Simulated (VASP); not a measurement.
Consider the following.

```yaml
crystal:
  lattice:
    - [0.00000, 2.98833, 2.98833]
    - [2.98833, 0.00000, 2.98833]
    - [2.98833, 2.98833, 0.00000]
  atoms:
    - { symbol: P, position: [0.50000, 0.50000, 0.50000] }
    - { symbol: La, position: [0.00000, 0.00000, 0.00000] }
```

Method: PBEsol GGA, VASP's PBE PAW potentials (set 64) (plane waves; VASP). Run with 400 eV cut-off, 12×12×12 Γ-centred mesh, tetrahedra with Blöchl corrections, potentials P La, 12 bands.

Problem. Tabulate the total density of states (states/eV per cell) against energy (eV; zero at the valence-band maximum or, without a gap, the Fermi level).

Solution. 
```
E (eV) | DOS (states/eV)
    -9.91 |  0.00
    -9.72 |  0.00
    -9.52 |  0.00
    -9.43 |  0.00
    -9.23 |  0.01
    -9.04 |  0.12
    -8.85 | # 0.28
    -8.75 | ## 0.70
    -8.56 | #### 1.83
    -8.37 | ####### 2.82
    -8.18 | ####### 2.73
    -8.08 | ###### 2.52
    -7.89 | ## 1.00
    -7.69 | # 0.27
    -7.50 |  0.00
    -7.41 |  0.00
    -7.21 |  0.00
    -7.02 |  0.00
    -6.83 |  0.00
    -6.73 |  0.00
    -6.54 |  0.00
    -6.35 |  0.00
    -6.15 |  0.00
    -6.06 |  0.00
    -5.87 |  0.00
    -5.67 |  0.00
    -5.48 |  0.00
    -5.29 |  0.00
    -5.19 |  0.00
    -5.00 |  0.00
    -4.81 |  0.00
    -4.61 |  0.00
    -4.52 |  0.00
    -4.32 |  0.00
    -4.13 |  0.00
    -3.94 |  0.00
    -3.84 |  0.00
    -3.65 |  0.00
    -3.46 |  0.00
    -3.27 |  0.00
    -3.17 |  0.00
    -2.98 | # 0.30
    -2.78 | # 0.57
    -2.59 | ### 1.08
    -2.50 | #### 1.47
    -2.30 | #### 1.62
    -2.11 | #### 1.76
    -1.92 | ### 1.33
    -1.82 | ### 1.22
    -1.63 | ###### 2.45
    -1.44 | ######### 3.66
    -1.24 | ######### 3.92
    -1.15 | ########## 4.35
    -0.95 | ########### 4.69
    -0.76 | ###### 2.41
    -0.57 | #### 1.79
    -0.38 | ### 1.20
    -0.28 | ## 0.81
    -0.09 |  0.19
     0.10 |  0.07
     0.30 |  0.17
     0.39 | # 0.23
     0.59 | # 0.34
     0.78 | # 0.46
     0.97 | # 0.57
     1.07 | ## 0.63
     1.26 | ## 0.77
     1.45 | ## 0.96
     1.65 | ### 1.28
     1.74 | ### 1.35
     1.93 | ### 1.46
     2.13 | #### 1.87
     2.32 | #### 1.86
     2.42 | ##### 1.94
     2.61 | ##### 2.15
     2.80 | ############# 5.37
     2.99 | ########################## 11.1
     3.09 | ############################## 12.6
     3.28 | ### 1.43
     3.47 |  0.00
```
The 12 bands don't hold all the empty La 4f and 5d states. The peak near 3 eV is therefore cut short, and the fall to zero above it is an artefact of the band count, not a gap.

Within 2 eV below the Fermi level the largest weight inside VASP's projection spheres is P p, then La d.

The structure comes from a measured LaP entry (Fm-3m) of the Crystallography Open Database, whose conditions weren't checked. It was relaxed first.
